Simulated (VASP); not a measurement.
The system is CuF.

```
Cu F
1.0
     2.79368    0.00000    0.00000
     0.00000    2.79368    0.00000
     0.00000    0.00000    2.79368
Cu F
1 1
Direct
  0.00000 0.00000 0.00000
  0.50000 0.50000 0.50000
```

The cell was built by a generator and needn't be a form met in nature.

```yaml
Program: VASP 6.6.1
Task: relaxation of cell and atoms
Functional: PBEsol
Potentials_or_basis: VASP PAW PBE potentials, release 64 (Cu, F)
Cutoff: 600 eV
k_mesh: 8 × 8 × 8
Occupations: fermi-dirac, width 0.02 eV
Spin: no spin polarisation
```

At the start: pressure -7.0 GPa; volume 10.90 Å³/atom.

Task: Where does the relaxation end?

Result: Over 3 steps the energy falls by 17.6 meV/atom and the volume is 10.16 Å³/atom (-6.8 %); space group Pm-3m (No. 221, to 0.05 Å).

The path:
| step | energy change (eV) | largest force (eV/Å) | pressure (GPa) | volume (Å³) |
| --- | --- | --- | --- | --- |
| 1 | 0.0000 | 0.0000 | -7.01 | 21.80 |
| 2 | -0.0351 | 0.0000 | -0.14 | 20.33 |
| 3 | -0.0352 | 0.0000 | -0.05 | 20.31 |

Final structure:
```cif
data_structure
_symmetry_space_group_name_H-M 'P 1'
_symmetry_Int_Tables_number 1
_cell_length_a 2.7284
_cell_length_b 2.7284
_cell_length_c 2.7284
_cell_angle_alpha 90.000
_cell_angle_beta 90.000
_cell_angle_gamma 90.000
_cell_volume 20.31
loop_
_atom_site_label
_atom_site_type_symbol
_atom_site_fract_x
_atom_site_fract_y
_atom_site_fract_z
_atom_site_occupancy
Cu1 Cu 0.00000 0.00000 0.00000 1
F1 F 0.50000 0.50000 0.50000 1
```

Caveat: the PAW data sets were made with another functional, which shifts forces and pressure a little; the run has no spin polarisation.

Cost: the PBEsol cell relaxation behind this (2 atoms in its input) took 19 s on one MPI rank of Intel Xeon Platinum 8488C (Sapphire Rapids). Launch command: `mpirun -np 1 vasp_std > vasp.out`. The host was shared, so the time is rough.
